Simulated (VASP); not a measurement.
**VASP inputs for LaSb (distorted rocksalt)**

INCAR

```
NBANDS = 15
PREC = Accurate
GGA = CA
EDIFF = 1E-7
NELM = 120
NSW = 0
LCHARG = .FALSE.
IBRION = -1
ENCUT = 520
ISMEAR = -1
LASPH = .TRUE.
SIGMA = 0.02
LWAVE = .FALSE.
ISIF = 2
LREAL = .FALSE.
```

KPOINTS

```
KPOINTS created by Atomic Simulation Environment
0
Gamma
6 6 6
0 0 0
```

POSCAR

```
La Sb
 1.0000000000000000
    -0.0005000000000000    3.2469999999999999    3.2202999999999999
     3.3308000000000000   -0.1088000000000000    3.3285999999999998
     3.2252000000000001    3.2496999999999998   -0.0032000000000000
 La  Sb
   1   1
Cartesian
  3.2951919800000002  3.2622118499999999  0.1882590600000000
  2.9137955700000000  3.0999201499999995  3.1625900299999996
```

VASP ran with the recommended LDA PAW datasets (16 valence electrons in the cell).

Question: Estimate the main results of this run.

Answer: gap between bands v and c on the k mesh 0.90 eV; least direct gap on the k mesh 0.94 eV; pressure 0.1 GPa; largest force 2.19 eV/Å.

Run time: the LDA single point behind this (2 atoms in its input) took 2 min of wall time on one MPI rank of Intel Xeon Platinum 8488C. Command: `mpirun -np 1 vasp_std`. The host was shared, so the time is rough.
